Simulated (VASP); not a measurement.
# YPd3 (Pm-3m) in VASP: single point with r2SCAN

Aim: the single point of YPd3 with r2SCAN.

Program: VASP 6.6.1. These are calculated values, not measurements. Logs are shortened: lines on timing, memory, paths and dates and some standing lists are left out, and cuts for length are marked.

## (1) The cell of the first run

It takes space group Pm-3m (No. 221, cubic). Conventional cell: a = 4.056 Å, b = 4.056 Å, c = 4.056 Å, α = 90.00°, β = 90.00°, γ = 90.00°. Y (site symmetry m-3m) has 12 Pd at 2.87 Å within 3.8 Å. Pd (site symmetry 4/mmm) has 4 Y at 2.87 Å and 8 Pd at 2.87 Å within 3.8 Å.

## (2) Single point, r2SCAN

File POSCAR:

```
YPd3
1.0
    4.0555801500      0.0000000000      0.0000000000
    0.0000000000      4.0555801500      0.0000000000
    0.0000000000      0.0000000000      4.0555801500
Y Pd
1 3
Direct
    0.0000000000      0.0000000000      0.0000000000
    0.0000000000      0.5000000000      0.5000000000
    0.5000000000      0.0000000000      0.5000000000
    0.5000000000      0.5000000000      0.0000000000
```

File INCAR.step1:

```
PREC = Accurate
ENCUT = 550
ISMEAR = 0
SIGMA = 0.0358
LREAL = F
LASPH = T
NELM = 120
NBANDS = 28
GGA = PE
ALGO = Normal
EDIFF = 1E-5
LWAVE = T
LCHARG = F
GGA_COMPAT = F
```

File INCAR.step2:

```
PREC = Accurate
ENCUT = 550
EDIFF = 1E-6
ISMEAR = 0
SIGMA = 0.0358
LREAL = F
LASPH = T
NELM = 120
ALGO = Normal
ISIF = 2
LWAVE = F
LCHARG = F
METAGGA = R2SCAN
LMIXTAU = T
NBANDS = 28
ISTART = 1
GGA_COMPAT = F
```

File KPOINTS:

```
regular mesh
0
Gamma
  8 8 8
```

Potentials or basis: VASP PAW PBE potentials, release 64 (Y_sv, Pd).

Started as:

```console
> cat potpaw_PBE.64/Y_sv/POTCAR potpaw_PBE.64/Pd/POTCAR > POTCAR
> cp INCAR.step1 INCAR
> mpirun -np 1 vasp_std > vasp.out
> cp INCAR.step2 INCAR
> mpirun -np 1 vasp_std > vasp.out
```

OUTCAR:

```text
PREC = Accurate
   ENCUT = 550
   EDIFF = 1E-6
   ISMEAR = 0
   LREAL = F
   LASPH = T
   NELM = 120
   ISIF = 2
   METAGGA = R2SCAN
   ISTART = 1

 ion  position               nearest neighbor table
   1  0.000  0.000  0.000-   2 2.87   3 2.87   4 2.87   2 2.87   3 2.87   2 2.87   4 2.87   2 2.87
                             3 2.87   4 2.87   3 2.87   4 2.87
   2  0.000  0.500  0.500-   1 2.87   3 2.87   4 2.87   1 2.87   4 2.87   1 2.87   3 2.87   1 2.87
                             3 2.87   4 2.87   4 2.87   3 2.87
   3  0.500  0.000  0.500-   1 2.87   2 2.87   4 2.87   1 2.87   4 2.87   2 2.87   4 2.87   4 2.87
                             1 2.87   2 2.87   1 2.87   2 2.87
   4  0.500  0.500  0.000-   1 2.87   2 2.87   3 2.87   2 2.87   3 2.87   1 2.87   3 2.87   3 2.87
                             1 2.87   2 2.87   2 2.87   1 2.87

  LATTYP: Found a simple cubic cell.
 ALAT       =     4.0555801500

  Lattice vectors:

 A1 = (   4.0555801500,   0.0000000000,   0.0000000000)
 A2 = (   0.0000000000,   4.0555801500,   0.0000000000)
 A3 = (   0.0000000000,   0.0000000000,   4.0555801500)

Analysis of symmetry for initial positions (statically):
=====================================================================
 Subroutine PRICEL returns:
 Original cell was already a primitive cell.

 Routine SETGRP: Setting up the symmetry group for a
 simple cubic supercell.

 Subroutine GETGRP returns: Found 48 space group operations
 (whereof 48 operations were pure point group operations)
 out of a pool of 48 trial point group operations.

The static configuration has the point symmetry O_h .

Analysis of symmetry for dynamics (positions and initial velocities):
=====================================================================
 Subroutine PRICEL returns:
 Original cell was already a primitive cell.

 Routine SETGRP: Setting up the symmetry group for a
 simple cubic supercell.

 Subroutine GETGRP returns: Found 48 space group operations
 (whereof 48 operations were pure point group operations)
 out of a pool of 48 trial point group operations.

The dynamic configuration has the point symmetry O_h .

 Subroutine INISYM returns: Found 48 space group operations
 (whereof 48 operations are pure point group operations),
 and found     1 'primitive' translations

----------------------------------------------------------------------------------------

                                     Primitive cell

  volume of cell :      66.7051

  direct lattice vectors                    reciprocal lattice vectors
     4.055580150  0.000000000  0.000000000     0.246573847  0.000000000  0.000000000
     0.000000000  4.055580150  0.000000000     0.000000000  0.246573847  0.000000000
     0.000000000  0.000000000  4.055580150     0.000000000  0.000000000  0.246573847

  length of vectors
     4.055580150  4.055580150  4.055580150     0.246573847  0.246573847  0.246573847

  position of ions in fractional coordinates (direct lattice)
     0.000000000  0.000000000  0.000000000
     0.000000000  0.500000000  0.500000000
     0.500000000  0.000000000  0.500000000
     0.500000000  0.500000000  0.000000000

  ion indices of the primitive-cell ions
   primitive index   ion index
                 1           1
                 2           2
                 3           3
                 4           4

----------------------------------------------------------------------------------------

 KPOINTS: regular mesh

Automatic generation of k-mesh.
 Grid dimensions read from file:
 generate k-points for:    8    8    8

 Generating k-lattice:

  Cartesian coordinates                     Fractional coordinates (reciprocal lattice)
     0.030821731  0.000000000  0.000000000     0.125000000  0.000000000  0.000000000
     0.000000000  0.030821731  0.000000000     0.000000000  0.125000000  0.000000000
     0.000000000  0.000000000  0.030821731     0.000000000  0.000000000  0.125000000

  Length of vectors
     0.030821731  0.030821731  0.030821731

  Shift w.r.t. Gamma in fractional coordinates (k-lattice)
     0.000000000  0.000000000  0.000000000

 Subroutine IBZKPT returns following result:
 ===========================================

 Found     35 irreducible k-points:

 Following reciprocal coordinates:
            Coordinates               Weight
  0.000000  0.000000  0.000000      1.000000
  0.125000  0.000000  0.000000      6.000000
  0.250000  0.000000  0.000000      6.000000
  0.375000  0.000000  0.000000      6.000000
  0.500000  0.000000  0.000000      3.000000
  0.125000  0.125000  0.000000     12.000000
[... 16 lines left out ...]
  0.375000  0.375000  0.125000     24.000000
  0.500000  0.375000  0.125000     24.000000
 [... further k-points ...]
   k-points           NKPTS =     35   k-points in BZ     NKDIM =     35   number of bands    NBANDS=     28
   number of dos      NEDOS =    301   number of ions     NIONS =      4
   total plane-waves  NPLWV =  32768
   dimension x,y,z NGX =    32 NGY =   32 NGZ =   32
   dimension x,y,z NGXF=    64 NGYF=   64 NGZF=   64
   ions per type =               1   3
   NGX,Y,Z   is equivalent  to a cutoff of  13.12, 13.12, 13.12 a.u.
   NGXF,Y,Z  is equivalent  to a cutoff of  26.23, 26.23, 26.23 a.u.
 SYSTEM =  unknown system
   PREC   = accura    normal or accurate (medium, high low for compatibility)
   ISTART =      1    job   : 0-new  1-cont  2-samecut
   ICHARG =      0    charge: 1-file 2-atom 10-const
   ISPIN  =      1    spin polarized calculation?
   LNONCOLLINEAR =      F non collinear calculations
   LSORBIT =      F    spin-orbit coupling
   LASPH  =      T    aspherical Exc in radial PAW
   ENCUT  =  550.0 eV  40.42 Ry    6.36 a.u.   7.76  7.76  7.76*2*pi/ulx,y,z
   NELM   =    120;   NELMIN=  2; NELMDL=  0     # of ELM steps
   EDIFF  = 0.1E-05   stopping-criterion for ELM
   LREAL  =      F    real-space projection
   EDIFFG = 0.1E-04   stopping-criterion for IOM
   NSW    =      0    number of steps for IOM
   IBRION =     -1    ionic relax: 0-MD 1-quasi-New 2-CG
   NFREE  =      0    steps in history (QN), initial steepest desc. (CG)
   ISIF   =      2    stress and relaxation
   ISYM   =      2    0-nonsym 1-usesym 2-fastsym
   POTIM  = 0.5000    time-step for ionic-motion
   TEBEG  =    0.0;   TEEND  =   0.0 temperature during run
   PSTRESS=    0.0 pullay stress
   NELECT =      41.0000    total number of electrons
   NUPDOWN=      -1.0000    fix difference up-down
   EMIN   =  10.00;   EMAX   =-10.00  energy-range for DOS
   EFERMI =   0.00;   METHOD = LEGACY
   ISMEAR =     0;   SIGMA  =   0.04  broadening in eV -4-tet -1-fermi 0-gaus
   EFERMI_NEDOS =   21; number of points for ismear=-14 and -15
   IALGO  =     38    algorithm
   IMIX   =      4    mixing-type and parameters
     AMIX     =   0.40;   BMIX     =  1.00
     AMIX_MAG =   1.60;   BMIX_MAG =  1.00
  volume/ion in A,a.u.               =      16.68       112.54
  Fermi-wavevector in a.u.,A,eV,Ry     =   1.391927  2.630361 26.360754  1.937461
  Thomas-Fermi vector in A             =   2.515719
   LORBIT       =      0    0 simple, 1 ext, 2 COOP (PROOUT), +10 PAW based schemes
   METAGGA = R2SCAN    functional components
   LHFCALC =     F    Hartree Fock is set to
   AEXX    =    0.0000 exact exchange contribution
   IVDW    =     0    specifies the selected vdW correction
   LEPSILON=     F    determine dielectric tensor
   LRPA    =     F    only Hartree local field effects (RPA)
 non-spin polarized calculation
 Gauss-broadening in eV      SIGMA  =   0.04
  energy-cutoff  :      550.00
  volume of cell :       66.71
 maximum number of plane-waves:      1980
 NGX is ok and might be reduce to    32
   NGX = 15   NGY = 15   NGZ = 15

 number of electron      40.9999985 magnetization

 Free energy of the ion-electron system (eV)
  ---------------------------------------------------
  ext. energy  EPLUGINS =         0.00000000
  ---------------------------------------------------
  free energy    TOTEN  =       -92.68514455 eV

  energy without entropy =      -92.68444863  energy(sigma->0) =      -92.68479659

 E-fermi :   7.9460     XC(G=0): -13.3344

 val. band max:        7.8657449693   @ k =   0.3750   0.2500   0.1250
 cond. band min:       7.9654378515   @ k =   0.0000   0.0000   0.0000
 fundamental gap:      0.0996928822
 Fermi energy:         7.9459904759

 k-point     1 :       0.0000    0.0000    0.0000
  band No.  band energies     occupation
      1     -35.2474      2.00000
      2     -14.6427      2.00000
      3     -14.6427      2.00000
      4     -14.6427      2.00000
      5       1.5050      2.00000
      6       2.9061      2.00000
[... 20 lines left out ...]
     27      14.3021      0.00000
     28      14.3021      0.00000

 k-point     2 :       0.1250    0.0000    0.0000
  band No.  band energies     occupation
      1     -35.2462      2.00000
      2     -14.6658      2.00000
      3     -14.6451      2.00000
      4     -14.6451      2.00000
      5       1.7069      2.00000
      6       3.0191      2.00000
[... 20 lines left out ...]
     27      14.5283      0.00000
     28      14.5283      0.00000

 k-point     3 :       0.2500    0.0000    0.0000
  band No.  band energies     occupation
      1     -35.2432      2.00000
      2     -14.7210      2.00000
      3     -14.6510      2.00000
      4     -14.6510      2.00000
      5       2.2755      2.00000
      6       3.3089      2.00000
[... 20 lines left out ...]
     27      15.3627      0.00000
     28      15.3627      0.00000

 k-point     4 :       0.3750    0.0000    0.0000
  band No.  band energies     occupation
      1     -35.2403      2.00000
      2     -14.7755      2.00000
      3     -14.6568      2.00000
      4     -14.6568      2.00000
      5       3.0628      2.00000
      6       3.6437      2.00000
[... 20 lines left out ...]
     27      16.5831      0.00000
     28      16.5831      0.00000

 k-point     5 :       0.5000    0.0000    0.0000
  band No.  band energies     occupation
      1     -35.2390      2.00000
      2     -14.7978      2.00000
      3     -14.6592      2.00000
      4     -14.6592      2.00000
      5       3.5325      2.00000
      6       3.8644      2.00000
[... 20 lines left out ...]
     27      16.6590      0.00000
     28      17.4673      0.00000

 k-point     6 :       0.1250    0.1250    0.0000
  band No.  band energies     occupation
      1     -35.2450      2.00000
      2     -14.6733      2.00000
      3     -14.6609      2.00000
      4     -14.6475      2.00000
      5       1.9003      2.00000
      6       3.1429      2.00000
[... 463 lines left out ...]
      5       3.5002      2.00000
      6       3.9642      2.00000
[... 20 lines left out ...]
     27      15.3206      0.00000
     28      16.2855      0.00000

 k-point    22 :       0.5000    0.2500    0.1250
  band No.  band energies     occupation
      1     -35.2362      2.00000
      2     -14.7750      2.00000
      3     -14.7117      2.00000
      4     -14.6755      2.00000
      5       3.7931      2.00000
      6       4.0704      2.00000
[... 20 lines left out ...]
     27      15.6945      0.00000
     28      15.9193      0.00000

 k-point    23 :       0.3750    0.3750    0.1250
  band No.  band energies     occupation
      1     -35.2354      2.00000
      2     -14.7546      2.00000
      3     -14.7414      2.00000
      4     -14.6779      2.00000
      5       3.7528      2.00000
      6       4.1331      2.00000
[... 20 lines left out ...]
     27      14.9265      0.00000
     28      15.5183      0.00000

 k-point    24 :       0.5000    0.3750    0.1250
  band No.  band energies     occupation
      1     -35.2347      2.00000
      2     -14.7625      2.00000
      3     -14.7440      2.00000
      4     -14.6792      2.00000
      5       3.9373      2.00000
      6       4.0889      2.00000
[... 20 lines left out ...]
     27      15.0186      0.00000
     28      15.1529      0.00000

 [... further k-points ...]

------------------------ aborting loop because EDIFF is reached ----------------------------------------

  FORCE on cell =-STRESS in cart. coord.  units (eV):
  Direction    XX          YY          ZZ          XY          YZ          ZX
  --------------------------------------------------------------------------------------
  -------------------------------------------------------------------------------------
  Total        1.9414769      1.9414769      1.9414769      0.0000000      0.0000000      0.0000000
  in kB       46.6319793     46.6319793     46.6319793      0.0000000      0.0000000      0.0000000
  external PRESSURE =      46.6319793 kB  Pullay stress =       0.0000000 kB

 VOLUME and BASIS-vectors are now :
 -----------------------------------------------------------------------------
  energy-cutoff  :      550.00
  volume of cell :       66.71
      direct lattice vectors                 reciprocal lattice vectors
     4.055580150  0.000000000  0.000000000     0.246573847  0.000000000  0.000000000
     0.000000000  4.055580150  0.000000000     0.000000000  0.246573847  0.000000000
     0.000000000  0.000000000  4.055580150     0.000000000  0.000000000  0.246573847

 POSITION                                       TOTAL-FORCE (eV/Angst)
 -----------------------------------------------------------------------------------
      0.00000      0.00000      0.00000         0.000000      0.000000      0.000000
      0.00000      2.02779      2.02779         0.000000      0.000000      0.000000
      2.02779      0.00000      2.02779         0.000000      0.000000      0.000000
      2.02779      2.02779      0.00000         0.000000      0.000000      0.000000
 -----------------------------------------------------------------------------------
    total drift:                                0.000000     -0.000000     -0.000000

  FREE ENERGIE OF THE ION-ELECTRON SYSTEM (eV)
  ---------------------------------------------------
  free  energy   TOTEN  =       -92.6851445549 eV

  energy  without entropy=      -92.6844486337  energy(sigma->0) =      -92.68479659
```

Wall time 80 s (1 thread of Intel Xeon 6975P-C (Granite Rapids), shared host); peak memory 0.24 GiB.

What came out:

* Free energy: -92.6851 eV
* Pressure: 4.7 GPa

Caveat: the PAW data sets were made with another functional, which shifts forces and pressure a little.
